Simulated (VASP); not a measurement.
Input:

```
Pd16O
1.0
    5.57642     0.00000     0.00000
    2.78821     4.82932     0.00000
    0.00000     0.00000    21.02088
Pd O
16 1
Direct
  0.00000   0.00000   0.33755
  0.50000   0.00000   0.33755
  0.00000   0.50000   0.33755
  0.50000   0.50000   0.33755
  0.16667   0.16667   0.44585
  0.66667   0.16667   0.44585
  0.16667   0.66667   0.44585
  0.66667   0.66667   0.44585
  0.83333   0.33333   0.55415
  0.33333   0.33333   0.55415
  0.83333   0.83333   0.55415
  0.33333   0.83333   0.55415
  0.00000   0.00000   0.66245
  0.50000   0.00000   0.66245
  0.00000   0.50000   0.66245
  0.50000   0.50000   0.66245
  0.16667   0.16667   0.72176
```

All values below come from PBE GGA, VASP's PBE PAW potentials (set 64) (plane waves; VASP 6.6.1). Settings: PREC = Normal, EDIFF = 1E-5, 400 eV cut-off, 6×6×1 Γ-centred mesh, first-order Methfessel-Paxton smearing of 0.10 eV, potentials Pd O.

At this cut-off the stress carries a Pulay error, which pulls relaxed volumes low.

### Question
The ions are relaxed. What does this cell relax into?

### Answer

```
Pd16O
1.0
    5.57642     0.00000     0.00000
    2.78821     4.82932     0.00000
    0.00000     0.00000    21.02088
Pd O
16 1
Direct
  0.99995   0.99995   0.33752
  0.50010   0.99995   0.33752
  0.99995   0.50010   0.33752
  0.50000   0.50000   0.33770
  0.16667   0.16667   0.44598
  0.66734   0.16532   0.44631
  0.16532   0.66734   0.44631
  0.66734   0.66734   0.44631
  0.83414   0.33293   0.55311
  0.33293   0.33293   0.55311
  0.83333   0.83333   0.55770
  0.33293   0.83414   0.55311
  0.99535   0.99535   0.66439
  0.50930   0.99535   0.66439
  0.99535   0.50930   0.66439
  0.50000   0.50000   0.65944
  0.16667   0.16667   0.71694
```

### Question
How much energy does the relaxation gain?

### Answer
The energy (σ→0) changes by -7.9 meV/atom, in 9 ionic steps.

```tsv
step	E(σ→0) (eV)	max force (eV/Å)	pressure (GPa)	volume (Å³)
1	-85.2183	0.976	-1.79	566.10
2	-85.3094	0.479	-1.72	566.10
3	-85.3420	0.216	-1.58	566.10
4	-85.3488	0.159	-1.59	566.10
5	-85.3488	0.159	-1.59	566.10
6	-85.3515	0.096	-1.53	566.10
7	-85.3517	0.085	-1.52	566.10
8	-85.3527	0.051	-1.51	566.10
9	-85.3531	0.027	-1.50	566.10
```

The cell is a thin slab with vacuum, built from Pd (fcc): (111) face, O adsorbed.
